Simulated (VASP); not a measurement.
Input for VASP

INCAR:
```
! general
SYSTEM  = Sn
PREC    = Accurate
ENCUT   = 400
LREAL   = F
LASPH   = T

! electronic loop
EDIFF   = 1E-6
NELM    = 100
ALGO    = Normal
LMAXMIX = 4

! smearing
ISMEAR  = 0
SIGMA   = 0.05

! functional
GGA     = PE

! ions
IBRION  = 2
NSW     = 60
ISIF    = 3
EDIFFG  = -0.01

! output
LWAVE   = F
LCHARG  = F
```

File KPOINTS:
```
Automatic mesh
0
gamma
6 6 6
0 0 0
```

File POSCAR:
```
Sn
1.0
  0.0000000000   3.2445000000   3.2445000000
  3.2445000000   0.0000000000   3.2445000000
  3.2445000000   3.2445000000   0.0000000000
Sn
2
direct
  0.0000000000   0.0000000000   0.0000000000
  0.2500000000   0.2500000000   0.2500000000
```

POTCAR, in this order: Sn_d (PBE.64 set). Program: vasp_std.

### Question
Translate this PBE calculation to Quantum ESPRESSO's pw.x.

### Answer
One equivalent input (not run):
```
&CONTROL
  calculation = 'vc-relax'
  pseudo_dir = './pseudo'
  outdir = './out'
  tprnfor = .true.
  tstress = .true.
  nstep = 60
  forc_conv_thr = 0.00039
/
&SYSTEM
  ibrav = 0
  nat = 2
  ntyp = 1
  ecutwfc = 72
  occupations = 'smearing'
  smearing = 'gaussian'
  degauss = 0.003675
  input_dft = 'pbe'
/
&ELECTRONS
  conv_thr = 7.3e-08
  electron_maxstep = 100
/
&IONS
/
&CELL
/
ATOMIC_SPECIES
  Sn 118.710 Sn.upf
CELL_PARAMETERS angstrom
     0.0000000    3.2445000    3.2445000
     3.2445000    0.0000000    3.2445000
     3.2445000    3.2445000    0.0000000
ATOMIC_POSITIONS crystal
  Sn   0.0000000  0.0000000  0.0000000
  Sn   0.2500000  0.2500000  0.2500000
K_POINTS automatic
  6 6 6 0 0 0
```
What does not carry over: the potentials are each code's own (VASP's PAW set, PseudoDojo norm-conserving files in pw.x), so ENCUT and ecutwfc are chosen apart and not converted; conv_thr bounds pw.x's estimated SCF error, while EDIFF bounds the energy change between steps; forc_conv_thr acts on force components and is met together with etot_conv_thr.

The compound is Sn in the diamond structure, grey tin, stable below 13 °C. This run relaxes it. Symmetry was kept, so distortions that lower it aren't found.
